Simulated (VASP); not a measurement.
Calculation: PBE GGA, VASP's PBE PAW potentials (set 64) (plane waves; VASP).

The input files of a VASP run:

**POSCAR**
```
LaScO3
1
    5.6642450000     0.0000000000     0.0000000000
    0.0000000000     7.9078060000     0.0000000000
    0.0000000000     0.0000000000     5.5486190000
La Sc O
4 4 12
Direct
  0.9553800000   0.2500000000   0.0114600000
  0.0446200000   0.7500000000   0.9885400000
  0.5446200000   0.7500000000   0.5114600000
  0.4553800000   0.2500000000   0.4885400000
  0.5000000000   0.0000000000   0.0000000000
  0.0000000000   0.0000000000   0.5000000000
  0.0000000000   0.5000000000   0.5000000000
  0.5000000000   0.5000000000   0.0000000000
  0.5337700000   0.2500000000   0.8994800000
  0.4662300000   0.7500000000   0.1005200000
  0.9662300000   0.7500000000   0.3994800000
  0.0337700000   0.2500000000   0.6005200000
  0.2962800000   0.9464800000   0.7036200000
  0.7037200000   0.0535200000   0.2963800000
  0.2037200000   0.0535200000   0.2036200000
  0.7962800000   0.9464800000   0.7963800000
  0.7962800000   0.5535200000   0.7963800000
  0.2037200000   0.4464800000   0.2036200000
  0.7037200000   0.4464800000   0.2963800000
  0.2962800000   0.5535200000   0.7036200000
```

**KPOINTS**
```
Automatic mesh
0
Gamma
 4 3 4
0 0 0
```

### INCAR
```
ALGO = Normal   # blocked Davidson
ENCUT = 400   # plane-wave cut-off (eV)
PREC = Accurate
NELM = 100
SYSTEM = LaScO3
LMAXMIX = 6
EDIFF = 1E-6
LWAVE = .False.
SIGMA = 0.01
LASPH = .True.   # aspherical one-centre terms
GGA = PE   # PBE
ISMEAR = 0   # Gaussian
LREAL = Auto
ISIF = 2
LCHARG = .False.
```

POTCAR, in this order: La Sc_sv O (PBE.64 set). Program: vasp_std.

At this cut-off the stress carries a Pulay error, which pulls relaxed volumes low.

Problem. Estimate the energy per atom (σ→0), pressure, band gap (on the k-mesh).

Solution. 
* **energy per atom (σ→0)**: -8.692 eV/atom
* **band gap (on the k-mesh)**: 4.09 eV
* **pressure**: 11.99 GPa

**OSZICAR**
```
...
DAV:  13    -0.173849614312E+03    0.99943E-03   -0.14286E-02  6456   0.671E-01    0.593E-02
DAV:  14    -0.173849856628E+03   -0.24232E-03   -0.25810E-03  6816   0.299E-01    0.455E-02
DAV:  15    -0.173849879059E+03   -0.22431E-04   -0.60743E-04  6600   0.162E-01    0.267E-02
DAV:  16    -0.173849886888E+03   -0.78292E-05   -0.21204E-04  6904   0.807E-02    0.150E-02
DAV:  17    -0.173849881143E+03    0.57451E-05   -0.60523E-05  6456   0.458E-02    0.472E-03
DAV:  18    -0.173849882855E+03   -0.17123E-05   -0.19042E-05  6016   0.226E-02    0.407E-03
DAV:  19    -0.173849882741E+03    0.11435E-06   -0.23154E-06  3216   0.122E-02
   1 F= -.17384988E+03 E0= -.17384988E+03  d E =-.112185E-17
```

The structure comes from a computed database's LaScO3 entry; how it stands against other phases isn't given here. The cell was scaled down from that entry's and not relaxed, so the pressure is mainly that of a compressed crystal, and the energy and gap aren't those at the equilibrium volume.
